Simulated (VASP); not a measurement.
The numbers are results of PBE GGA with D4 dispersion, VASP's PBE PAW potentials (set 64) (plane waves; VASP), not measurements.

Input for VASP

### INCAR
```
! general
SYSTEM =HfS2
PREC   =Accurate
ENCUT  =520   ! plane-wave cut-off (eV)
LREAL  =F   ! projection in real space or not
LASPH  =T   ! aspherical one-centre terms

! electronic loop
EDIFF  =1E-7   ! SCF stop (eV)
NELM   =100
ALGO   =Normal   ! blocked Davidson
LMAXMIX=6   ! l cut-off of mixed one-centre charges

! smearing
ISMEAR =-5   ! tetrahedra, Bloechl

! functional
GGA    =PE
IVDW   =13   ! D4

! ions
ISIF   =2   ! forces and stress, cell fixed

! output
LWAVE  =F
LCHARG =T
LORBIT =11   ! lm-projected
NEDOS  =601   ! DOS grid

! other
LEFG   =T
```

POSCAR:
```
HfS2
5.820860
  0.3102686416  -0.5374010148   0.0000000000
  0.3102686416   0.5374010148   0.0000000000
  0.0000000000   0.0000000000   0.9999999285
Hf S
1 2
Cartesian
  0.0000000000   0.0000000000   0.9999999285
  0.3102686416   0.1791340299   0.2489216128
  0.3102686416  -0.1791340299   0.7510783157
```

### KPOINTS
```
kpoints
0
G
 8 8 5
0 0 0
```

POTCAR, in this order: Hf_pv S (PBE.64 set). Program: vasp_std.

The resulting files:

OSZICAR:
```
       N       E                     dE             d eps       ncg     rms          rms(c)
DAV:   1     0.981287117409E+02    0.98129E+02   -0.11197E+04  1200   0.131E+03
DAV:   2    -0.189565803945E+02   -0.11709E+03   -0.11518E+03  1593   0.262E+02
DAV:   3    -0.245896905416E+02   -0.56331E+01   -0.56232E+01  1648   0.524E+01
DAV:   4    -0.246559648171E+02   -0.66274E-01   -0.66252E-01  1579   0.668E+00
DAV:   5    -0.246574478061E+02   -0.14830E-02   -0.14827E-02  1690   0.904E-01    0.501E+01
DAV:   6    -0.229781265807E+02    0.16793E+01   -0.56657E+00  1438   0.119E+01    0.375E+01
DAV:   7    -0.229307587558E+02    0.47368E-01   -0.17015E+00  1648   0.826E+00    0.353E+00
DAV:   8    -0.228795841034E+02    0.51175E-01   -0.24688E-01  1480   0.321E+00    0.177E+00
DAV:   9    -0.228762108830E+02    0.33732E-02   -0.30869E-02  1699   0.112E+00    0.782E-01
DAV:  10    -0.228762825051E+02   -0.71622E-04   -0.28365E-03  1627   0.320E-01    0.317E-01
DAV:  11    -0.228763800791E+02   -0.97574E-04   -0.54223E-04  1683   0.146E-01    0.391E-01
DAV:  12    -0.228763374259E+02    0.42653E-04   -0.16683E-04  1543   0.715E-02    0.642E-02
DAV:  13    -0.228763390330E+02   -0.16071E-05   -0.81557E-06  1613   0.215E-02    0.985E-03
DAV:  14    -0.228763392427E+02   -0.20970E-06   -0.11295E-06  1666   0.688E-03    0.326E-03
DAV:  15    -0.228763392773E+02   -0.34613E-07   -0.78137E-08  1223   0.204E-03
   1 F= -.23704954E+02 E0= -.23704954E+02  d E =0.000000E+00
```

OUTCAR:
```
------------------------ aborting loop because EDIFF is reached ----------------------------------------
  Edisp (eV):   -0.82861
  FORCE on cell =-STRESS in cart. coord.  units (eV):
  Direction    XX          YY          ZZ          XY          YZ          ZX
  --------------------------------------------------------------------------------------
  Total      -0.02996    -0.02996     0.07459    -0.00000     0.00000     0.00000
  in kB      -0.72991    -0.72991     1.81702    -0.00000     0.00000     0.00000
  external pressure =        0.12 kB  Pullay stress =        0.00 kB
  volume of cell :       65.77
      direct lattice vectors                 reciprocal lattice vectors
     1.806030325 -3.128136071  0.000000000     0.276850279 -0.159839594  0.000000000
     1.806030325  3.128136071  0.000000000     0.276850279  0.159839594  0.000000000
     0.000000000  0.000000000  5.820859584     0.000000000  0.000000000  0.171795932
  FREE ENERGIE OF THE ION-ELECTRON SYSTEM (eV)
  ---------------------------------------------------
  free  energy   TOTEN  =       -23.7049541692 eV

  energy  without entropy=      -23.7049541692  energy(sigma->0) =      -23.70495417

 total charge

# of ion       s       p       d       tot
------------------------------------------
    1        0.312   6.533   1.447   8.292
    2        1.343   2.431   0.000   3.774
    3        1.343   2.431   0.000   3.774
--------------------------------------------------
tot          2.997  11.396   1.447  15.840

 Electric field gradients after diagonalization (V/A^2)
 (convention: |V_zz| > |V_xx| > |V_yy|)
----------------------------------------------------------------------
 ion       V_xx      V_yy      V_zz     asymmetry (V_yy - V_xx)/ V_zz
----------------------------------------------------------------------
   1      13.731    13.726   -27.458       0.000
   2       0.966     0.965    -1.931       0.001
   3       0.966     0.965    -1.931       0.001
```
(Selected blocks of OUTCAR.)

The compound is HfS2 in the 1T layered structure. It was relaxed first.
